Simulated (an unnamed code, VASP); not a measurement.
## HfO2: VASP beside the unnamed code

Wanted: the spread between two codes on one cell, functional and k mesh. The cell is taken from a series of runs on this material, whose earlier steps may have relaxed, scaled, displaced or heated it; both programs get it as it stands.

Method: plane waves, with VASP 6.6.1 beside it; PBE, in the unnamed code.

## Step 1: The starting structure

The cell holds 3 atoms: 1 Hf and 2 O. Its edges and angles: a = 3.350 Å, b = 3.277 Å, c = 28.308 Å, α = 90.0°, β = 90.0°, γ = 120.7°. Vacuum lies along c.

## Step 2: VASP: zone-centre phonons, PBE, pair 1

Second derivatives magnify differences that forces hide, and they need a tight electronic threshold.

Lines of VASP's logs that name or quote its potential files are left out.

INCAR reads:

```
SYSTEM = HfO2
PREC = Accurate
ENCUT = 600
EDIFF = 1E-08
NELM = 120
ISMEAR = 0
SIGMA = 0.01
LREAL = .FALSE.
ALGO = Normal
GGA = PE
NBANDS = 17
LASPH = .TRUE.
LORBIT = 11
LWAVE = .FALSE.
LCHARG = .FALSE.
ISIF = 2
IBRION = 8
GGA_COMPAT = .FALSE.
EFERMI = MIDGAP
NELMDL = -8
KPAR = 2
```

POSCAR reads:

```
HfO2
1.0
    3.3499547768      0.0000000000      0.0000000000
   -1.6749773884      2.8166465420      0.0000000000
    0.0000000000      0.0000000000     28.3080000000
Hf O
1 2
Direct
    0.0000000000      0.0000000000      0.3532570298
    0.3344442167      0.6688884334      0.3867396751
    0.6655557833      0.3311115666      0.3197743845
```

KPOINTS reads:

```
Automatic mesh
0
Gamma
9 9 1
0 0 0
```

PAW data sets: Hf_pv and O (PBE family, release 64).

Started as:

```
> mpirun -np 2 vasp_std
```

Numbers of over 12 decimals in the logs are rounded to 6 here.

Output:

```text
[banner, memory and clock lines left out]
running    2 mpi-ranks, on    1 nodes
 distrk:  each k-point on    1 cores,    2 groups
 distr:  one band on    1 cores,    1 groups

 POSCAR found type information on POSCAR HfO
 POSCAR found :  2 types and       3 ions
 LDA part: xc-table for (Slater+PW92), standard interpolation
 POSCAR, INCAR and KPOINTS ok, starting setup
 FFT: planning ... GRIDC
 FFT: planning ... GRID_SOFT
 FFT: planning ... GRID
 WAVECAR not read
 entering main loop
       N       E                     dE             d eps       ncg     rms          rms(c)
DAV:   1     0.155042480770E+03    0.15504E+03   -0.10554E+04  1050   0.105E+03
DAV:   2    -0.116842995886E+02   -0.16673E+03   -0.15819E+03  1191   0.219E+02
DAV:   3    -0.350831483282E+02   -0.23399E+02   -0.23336E+02   971   0.871E+01
DAV:   4    -0.355451198865E+02   -0.46197E+00   -0.46071E+00  1282   0.135E+01
DAV:   5    -0.355509346753E+02   -0.58148E-02   -0.58098E-02  1107   0.141E+00
DAV:   6    -0.355510861466E+02   -0.15147E-03   -0.15144E-03  1257   0.221E-01
DAV:   7    -0.355510913007E+02   -0.51541E-05   -0.51539E-05  1163   0.381E-02
DAV:   8    -0.355510914970E+02   -0.19626E-06   -0.19617E-06  1268   0.755E-03    0.517E+01
DAV:   9    -0.300203049406E+02    0.55308E+01   -0.31420E+01   965   0.350E+01    0.451E+01
DAV:  10    -0.298409103110E+02    0.17939E+00   -0.19043E+00  1036   0.106E+01    0.233E+01
DAV:  11    -0.297961260391E+02    0.44784E-01   -0.31345E-01  1259   0.389E+00    0.381E+00
DAV:  12    -0.297864992059E+02    0.96268E-02   -0.31150E-02  1184   0.149E+00    0.229E+00
DAV:  13    -0.297854157064E+02    0.10835E-02   -0.36252E-03  1323   0.411E-01    0.236E-01
DAV:  14    -0.297854385291E+02   -0.22823E-04   -0.29371E-04  1065   0.121E-01    0.250E-01
[...]
DAV:  22    -0.297863564439E+02   -0.15588E-04   -0.41120E-07  1225   0.231E-03    0.179E-03
DAV:  23    -0.297863700413E+02   -0.13597E-04   -0.50824E-07  1125   0.212E-03    0.375E-04
DAV:  24    -0.297863718956E+02   -0.18543E-05   -0.21069E-08  1111   0.558E-04    0.260E-04
DAV:  25    -0.297863735006E+02   -0.16050E-05   -0.62097E-09   866   0.328E-04    0.149E-04
DAV:  26    -0.297863738683E+02   -0.36777E-06   -0.12074E-09   919   0.160E-04    0.106E-04
DAV:  27    -0.297863740187E+02   -0.15035E-06   -0.64209E-10   788   0.103E-04    0.163E-05
DAV:  28    -0.297863740448E+02   -0.26104E-07    0.47076E-11   865   0.509E-05    0.242E-05
DAV:  29    -0.297863740544E+02   -0.95847E-08    0.18456E-10   828   0.332E-05
   1 F= -.29786374E+02 E0= -.29786374E+02  d E =0.000000E+00
 Linear response reoptimize wavefunctions to high precision
DAV:   1    -0.297863740581E+02   -0.37144E-08    0.21182E-10   888   0.183E-05
DAV:   2    -0.297863740581E+02   -0.29104E-10    0.21771E-10   868   0.365E-06
 Linear response DOF=           6
 Linear response progress:
  Degree of freedom:   1/  6
       N       E                     dE             d eps       ncg     rms          rms(c)
RMM:   1    -0.225054679841E+00   -0.22505E+00    0.25191E+00  1033   0.100E+01
RMM:   2    -0.220217718778E+00    0.48370E-02   -0.30156E-02  1337   0.118E+00    0.861E-01
RMM:   3    -0.219354862623E+00    0.86286E-03   -0.10276E-03  1522   0.180E-01    0.482E-01
RMM:   4    -0.218568855735E+00    0.78601E-03   -0.20285E-04  1713   0.931E-02    0.190E-01
RMM:   5    -0.218196989221E+00    0.37187E-03   -0.23343E-05  1726   0.376E-02    0.173E-02
RMM:   6    -0.218218125820E+00   -0.21137E-04   -0.45230E-06  1774   0.124E-02    0.208E-02
RMM:   7    -0.218219637124E+00   -0.15113E-05   -0.76550E-06  1877   0.401E-03    0.145E-02
RMM:   8    -0.218206560848E+00    0.13076E-04    0.62255E-06  1737   0.234E-03    0.728E-04
RMM:   9    -0.218205527884E+00    0.10330E-05   -0.20220E-06  1927   0.697E-04    0.154E-04
RMM:  10    -0.218205515974E+00    0.11910E-07   -0.20442E-06  1835   0.290E-04    0.784E-05
RMM:  11    -0.218205634036E+00   -0.11806E-06   -0.16684E-06  1960   0.175E-04    0.104E-04
RMM:  12    -0.218205661241E+00   -0.27205E-07   -0.11148E-06  1903   0.130E-04    0.351E-05
RMM:  13    -0.218205653560E+00    0.76802E-08   -0.93705E-07  1825   0.114E-04    0.249E-05
RMM:  14    -0.218205658983E+00   -0.54230E-08   -0.63924E-07  1753   0.107E-04    0.159E-05
RMM:  15    -0.218205651252E+00    0.77318E-08   -0.11843E-07  1667   0.104E-04    0.990E-06
[...]
RMM:  19    -0.218205661522E+00    0.53702E-10   -0.12969E-07  1564   0.994E-05    0.149E-07
RMM:  20    -0.218205661953E+00   -0.43149E-09   -0.12191E-07  1540   0.990E-05    0.660E-07
RMM:  21    -0.218205661755E+00    0.19829E-09   -0.10336E-07  1537   0.989E-05    0.870E-07
RMM:  22    -0.218205662014E+00   -0.25901E-09   -0.10747E-07  1526   0.988E-05    0.740E-07
RMM:  23    -0.218205661938E+00    0.75665E-10   -0.94782E-08  1532   0.988E-05    0.587E-07
 first order change of Fermi-energy   0.33949E-03
 force on displaced ion       1 direction 1 :  -4.137   0.000   0.000
 Linear response progress:
  Degree of freedom:   2/  6
       N       E                     dE             d eps       ncg     rms          rms(c)
RMM:   1    -0.223941760167E+00   -0.22394E+00    0.25841E+00  1010   0.101E+01
RMM:   2    -0.218196657558E+00    0.57451E-02   -0.30871E-02  1329   0.120E+00    0.920E-01
[...]
RMM:   9    -0.301009064314E+00    0.56409E-05   -0.95560E-07  1831   0.569E-03    0.244E-03
RMM:  10    -0.301012158383E+00   -0.30941E-05   -0.87653E-06  1720   0.940E-03    0.332E-03
RMM:  11    -0.301014328345E+00   -0.21700E-05   -0.48799E-06  1699   0.499E-03    0.140E-03
RMM:  12    -0.301016078216E+00   -0.17499E-05   -0.52407E-06  1703   0.216E-03    0.119E-03
RMM:  13    -0.301016429626E+00   -0.35141E-06   -0.30742E-06  1663   0.198E-03    0.326E-04
RMM:  14    -0.301016054520E+00    0.37511E-06   -0.16796E-06  1727   0.704E-04    0.125E-04
RMM:  15    -0.301016212024E+00   -0.15750E-06   -0.13952E-06  1686   0.596E-04    0.138E-04
RMM:  16    -0.301016641243E+00   -0.42922E-06   -0.19129E-06  1695   0.310E-04    0.493E-05
RMM:  17    -0.301016771665E+00   -0.13042E-06   -0.85285E-07  1705   0.211E-04    0.265E-05
RMM:  18    -0.301016727008E+00    0.44657E-07   -0.32124E-07  1690   0.210E-04    0.915E-06
RMM:  19    -0.301016711778E+00    0.15230E-07   -0.19051E-07  1720   0.150E-04    0.690E-06
RMM:  20    -0.301016689737E+00    0.22042E-07   -0.10756E-07  1714   0.140E-04    0.517E-06
RMM:  21    -0.301016696367E+00   -0.66299E-08   -0.36828E-08  1739   0.114E-04    0.423E-06
 first order change of Fermi-energy  -0.12330E-04
 force on displaced ion       1 direction 3 :  -0.000  -1.469 -25.071
 Linear response progress:
  Degree of freedom:   4/  6
       N       E                     dE             d eps       ncg     rms          rms(c)
RMM:   1    -0.367751596979E+00   -0.36775E+00    0.29984E-01  3183   0.387E+00
RMM:   2    -0.360679052997E+00    0.70725E-02   -0.11910E-02  2330   0.691E-01    0.786E-01
RMM:   3    -0.362023905765E+00   -0.13449E-02   -0.10453E-03  2277   0.199E-01    0.472E-01
RMM:   4    -0.364324512693E+00   -0.23006E-02   -0.83181E-04  2235   0.195E-01    0.380E-02
RMM:   5    -0.364051149835E+00    0.27336E-03   -0.54469E-05  2410   0.399E-02    0.327E-02
RMM:   6    -0.363971084293E+00    0.80066E-04   -0.37184E-06  2578   0.116E-02    0.279E-02
RMM:   7    -0.363952197956E+00    0.18886E-04   -0.32777E-07  2333   0.452E-03    0.976E-03
RMM:   8    -0.363935804856E+00    0.16393E-04   -0.18834E-07  2428   0.274E-03    0.110E-03
RMM:   9    -0.363942105194E+00   -0.63003E-05   -0.27253E-08  2693   0.944E-04    0.547E-04
RMM:  10    -0.363942606391E+00   -0.50120E-06   -0.35853E-08  2623   0.312E-04    0.234E-04
RMM:  11    -0.363942252109E+00    0.35428E-06   -0.17464E-08  2732   0.149E-04    0.128E-04
RMM:  12    -0.363942405806E+00   -0.15370E-06   -0.64362E-08  2757   0.109E-04    0.274E-05
RMM:  13    -0.363942396388E+00    0.94178E-08   -0.11921E-08  2675   0.959E-05    0.229E-05
 first order change of Fermi-energy  -0.11342E-05
 force on displaced ion       2 direction 1 :  -7.764   0.016  -0.005
 Linear response progress:
  Degree of freedom:   5/  6
       N       E                     dE             d eps       ncg     rms          rms(c)
RMM:   1    -0.367372426338E+00   -0.36737E+00    0.30115E-01  1954   0.389E+00
RMM:   2    -0.360567286403E+00    0.68051E-02   -0.11926E-02  1430   0.694E-01    0.843E-01
RMM:   3    -0.361930222344E+00   -0.13629E-02   -0.10376E-03  1394   0.194E-01    0.500E-01
RMM:   4    -0.364223525038E+00   -0.22933E-02   -0.77890E-04  1361   0.190E-01    0.389E-02
RMM:   5    -0.364003522267E+00    0.22000E-03   -0.49757E-05  1483   0.377E-02    0.322E-02
RMM:   6    -0.363912096167E+00    0.91426E-04   -0.37978E-06  1545   0.123E-02    0.258E-02
RMM:   7    -0.363898294485E+00    0.13802E-04   -0.31843E-07  1466   0.410E-03    0.120E-02
RMM:   8    -0.363881628215E+00    0.16666E-04   -0.18266E-07  1550   0.267E-03    0.117E-03
RMM:   9    -0.363884590006E+00   -0.29618E-05   -0.27856E-08  1631   0.673E-04    0.722E-04
RMM:  10    -0.363887322868E+00   -0.27329E-05   -0.27348E-08  1616   0.382E-04    0.223E-04
RMM:  11    -0.363886647613E+00    0.67525E-06   -0.17803E-08  1570   0.254E-04    0.220E-04
RMM:  12    -0.363886687330E+00   -0.39718E-07   -0.17836E-07  1634   0.148E-04    0.319E-05
RMM:  13    -0.363886747996E+00   -0.60666E-07    0.88217E-08  1633   0.152E-04    0.260E-05
RMM:  14    -0.363886776127E+00   -0.28130E-07   -0.12545E-07  1640   0.144E-04    0.115E-05
RMM:  15    -0.363886766402E+00    0.97247E-08   -0.35073E-08  1684   0.137E-04    0.290E-05
 first order change of Fermi-energy   0.38965E+00
 force on displaced ion       2 direction 2 :   0.000  -8.885  -0.571
 Linear response progress:
  Degree of freedom:   6/  6
       N       E                     dE             d eps       ncg     rms          rms(c)
RMM:   1    -0.398361796151E+00   -0.39836E+00    0.27816E-01  1946   0.374E+00
RMM:   2    -0.392715202285E+00    0.56466E-02   -0.86035E-03  1395   0.593E-01    0.631E-01
RMM:   3    -0.393396247072E+00   -0.68104E-03   -0.14491E-03  1489   0.211E-01    0.406E-01
RMM:   4    -0.394988604153E+00   -0.15924E-02   -0.12988E-03  1411   0.214E-01    0.523E-02
RMM:   5    -0.394531329362E+00    0.45727E-03   -0.11408E-04  1469   0.554E-02    0.262E-02
RMM:   6    -0.394186895723E+00    0.34443E-03   -0.13139E-05  1443   0.254E-02    0.138E-02
RMM:   7    -0.394161818454E+00    0.25077E-04   -0.26312E-06  1550   0.757E-03    0.695E-03
RMM:   8    -0.394123367405E+00    0.38451E-04   -0.34461E-06  1489   0.696E-03    0.279E-03
RMM:   9    -0.394104679547E+00    0.18688E-04   -0.41409E-07  1521   0.234E-03    0.198E-03
RMM:  10    -0.394092017126E+00    0.12662E-04   -0.20089E-06  1556   0.429E-03    0.798E-04
RMM:  11    -0.394071321749E+00    0.20695E-04   -0.57708E-07  1629   0.233E-03    0.485E-04
RMM:  12    -0.394065047408E+00    0.62743E-05   -0.44337E-07  1686   0.167E-03    0.170E-04
RMM:  13    -0.394063300458E+00    0.17469E-05    0.13340E-07  1639   0.582E-04    0.117E-04
RMM:  14    -0.394062659063E+00    0.64139E-06   -0.36330E-07  1712   0.832E-04    0.964E-05
RMM:  15    -0.394061900554E+00    0.75851E-06    0.26234E-07  1681   0.280E-04    0.757E-05
RMM:  16    -0.394061394293E+00    0.50626E-06   -0.78690E-08  1689   0.321E-04    0.375E-05
RMM:  17    -0.394061187385E+00    0.20691E-06   -0.20587E-07  1666   0.162E-04    0.179E-05
RMM:  18    -0.394061168329E+00    0.19056E-07   -0.10393E-07  1680   0.186E-04    0.921E-06
RMM:  19    -0.394061087763E+00    0.80566E-07    0.27948E-09  1679   0.146E-04    0.483E-06
RMM:  20    -0.394061081109E+00    0.66535E-08    0.87944E-09  1622   0.133E-04    0.548E-06
 first order change of Fermi-energy  -0.19938E+01
 force on displaced ion       2 direction 3 :  -0.000  -0.548 -14.278
 Linear response finished
```

Parts of OUTCAR (step 2):

```text
ion  position               nearest neighbor table
   1  0.000  0.000  0.353-   3 2.11   2 2.11   3 2.14   3 2.14   2 2.14   2 2.14
   2  0.334  0.669  0.387-   1 2.11   1 2.14   1 2.14
   3  0.666  0.331  0.320-   1 2.11   1 2.14   1 2.14

  LATTYP: Found a base centered orthorhombic cell.
 ALAT       =     3.3499547768
 B/A-ratio  =     1.6816027258
 C/A-ratio  =     8.4502633277

 Subroutine GETGRP returns: Found  4 space group operations
 (whereof  2 operations were pure point group operations)

The static configuration has the point symmetry C_1h.
 The point group associated with its full space group is C_2h.

 Found     25 irreducible k-points:

   k-points           NKPTS =     25   k-points in BZ     NKDIM =     25   number of bands    NBANDS=     17

   dimension x,y,z NGX =    28 NGY =   28 NGZ =  240
   dimension x,y,z NGXF=    56 NGYF=   56 NGZF=  480

   ENCUT  =  600.0 eV  44.10 Ry    6.64 a.u.   6.69  6.55 56.54*2*pi/ulx,y,z

   NELECT =      22.0000    total number of electrons

 k-points in reciprocal lattice and weights: Automatic mesh
   0.00000000  0.00000000  0.00000000       0.012
   0.11111111  0.00000000  0.00000000       0.049
   0.22222222  0.00000000  0.00000000       0.049
   0.33333333  0.00000000  0.00000000       0.049
   0.44444444  0.00000000  0.00000000       0.049
   0.00000000  0.11111111  0.00000000       0.025
   0.11111111  0.11111111  0.00000000       0.049
   0.22222222  0.11111111  0.00000000       0.049
   0.33333333  0.11111111  0.00000000       0.049
[...]
0.00000000  0.44444444  0.00000000       0.025
   0.11111111  0.44444444  0.00000000       0.025

 average (electrostatic) potential at core
       1 -47.2403       2 -79.4392       3 -79.4392

  Total       -3.4956467     -1.4333801     -0.4529315      0.0000000     -0.0223523      0.0000000
  in kB      -20.9680300     -8.5978818     -2.7168310      0.0000000     -0.1340762      0.0000000
  external PRESSURE =     -10.7609143 kB  Pullay stress =       0.0000000 kB

  energy-cutoff  :      600.00
  volume of cell :      267.10
      direct lattice vectors                 reciprocal lattice vectors
     3.349954777  0.000000000  0.000000000     0.298511492  0.177516061  0.000000000
    -1.674977388  2.816646542  0.000000000     0.000000000  0.355032122  0.000000000
     0.000000000  0.000000000 28.308000000     0.000000000  0.000000000  0.035325703

 POSITION                                       TOTAL-FORCE (eV/Angst)
 -----------------------------------------------------------------------------------
      0.00000      0.00000     10.00000         0.000000      0.000000      0.000000
      0.00000      1.88402     10.94783         0.000000     -0.011780     -0.193840
      1.67498      0.93262      9.05217        -0.000000      0.011780      0.193840
 -----------------------------------------------------------------------------------
    total drift:                               -0.000000      0.000002     -0.000013

 Eigenvectors and eigenvalues of the dynamical matrix
 ----------------------------------------------------

   1 f  =   15.701363 THz    98.654576 2PiTHz  523.741111 cm-1    64.935593 meV
             X         Y         Z           dx          dy          dz
      0.000000  0.000000 10.000000    -0.000000    0.000000   -0.000000
      0.000000  1.884022 10.947827    -0.000000   -0.188776   -0.681442
      1.674977  0.932624  9.052173     0.000000    0.188776    0.681442

   2 f  =   15.053287 THz    94.582591 2PiTHz  502.123601 cm-1    62.255364 meV
             X         Y         Z           dx          dy          dz
      0.000000  0.000000 10.000000    -0.000000    0.029853    0.388952
      0.000000  1.884022 10.947827    -0.000000   -0.050319   -0.649138
      1.674977  0.932624  9.052173     0.000000   -0.050319   -0.649138

   3 f  =   14.973410 THz    94.080711 2PiTHz  499.459202 cm-1    61.925021 meV
             X         Y         Z           dx          dy          dz
      0.000000  0.000000 10.000000     0.000000   -0.000000   -0.000000
      0.000000  1.884022 10.947827    -0.000000    0.681442   -0.188776
      1.674977  0.932624  9.052173     0.000000   -0.681442    0.188776

   4 f  =   14.337275 THz    90.083755 2PiTHz  478.240011 cm-1    59.294178 meV
             X         Y         Z           dx          dy          dz
      0.000000  0.000000 10.000000    -0.000000    0.000000    0.000000
      0.000000  1.884022 10.947827     0.707107    0.000000   -0.000000
      1.674977  0.932624  9.052173    -0.707107   -0.000000   -0.000000

   5 f  =    7.268075 THz    45.666663 2PiTHz  242.436889 cm-1    30.058330 meV
             X         Y         Z           dx          dy          dz
      0.000000  0.000000 10.000000    -0.000000    0.389432   -0.030024
      0.000000  1.884022 10.947827     0.000000   -0.648994    0.050268
      1.674977  0.932624  9.052173     0.000000   -0.648994    0.050268

   6 f  =    6.107391 THz    38.373868 2PiTHz  203.720628 cm-1    25.258127 meV
             X         Y         Z           dx          dy          dz
      0.000000  0.000000 10.000000    -0.389715   -0.000000    0.000000
      0.000000  1.884022 10.947827     0.651200    0.000000    0.000000
      1.674977  0.932624  9.052173     0.651200    0.000000    0.000000

   7 f/i=    0.001265 THz     0.007949 2PiTHz    0.042199 cm-1     0.005232 meV
             X         Y         Z           dx          dy          dz
      0.000000  0.000000 10.000000     0.920936   -0.000000    0.000000
      0.000000  1.884022 10.947827     0.275570   -0.000000    0.000000
      1.674977  0.932624  9.052173     0.275570   -0.000000    0.000000

   8 f/i=    0.002988 THz     0.018776 2PiTHz    0.099678 cm-1     0.012358 meV
             X         Y         Z           dx          dy          dz
      0.000000  0.000000 10.000000    -0.000000    0.257799    0.883951
      0.000000  1.884022 10.947827    -0.000000    0.077407    0.264751
      1.674977  0.932624  9.052173    -0.000000    0.077407    0.264751

   9 f/i=    0.006895 THz     0.043324 2PiTHz    0.230001 cm-1     0.028516 meV
             X         Y         Z           dx          dy          dz
      0.000000  0.000000 10.000000     0.000000    0.883737   -0.257770
      0.000000  1.884022 10.947827     0.000000    0.265109   -0.077455
      1.674977  0.932624  9.052173     0.000000    0.265109   -0.077455

 ELASTIC MODULI CONTR FROM IONIC RELAXATION (kBar)
 Direction    XX          YY          ZZ          XY          YZ          ZX
 --------------------------------------------------------------------------------
 XX        -100.4964    -97.6490   -131.7306      0.0000     17.8223     -0.0000
 YY         -97.6490   -125.7551   -140.9162      0.0000    -48.8167     -0.0000
 ZZ        -131.7306   -140.9162   -178.0776      0.0000     -4.3106     -0.0000
 XY           0.0000      0.0000      0.0000     -1.1970     -0.0000     13.6211
 YZ          17.8223    -48.8167     -4.3106     -0.0000   -144.8292      0.0000
 ZX          -0.0000     -0.0000     -0.0000     13.6211      0.0000   -154.9994
 --------------------------------------------------------------------------------
```

[end of part 1 of 3]

[Lines on the potential files, build, host, timing and source positions are cut from VASP's logs without a mark.]

[Logs are printed without paths, hosts, clocks, repeated set-up lines and the standing remarks that a program may print on its own settings, such as how far it seeks lower states.]

[Hosts, paths, dates, database ids (printed as entryN), source tags and the programs' standing remarks are cut or masked in the printed files.]

[VASP runs that did not converge can be left out without a line of their own.]
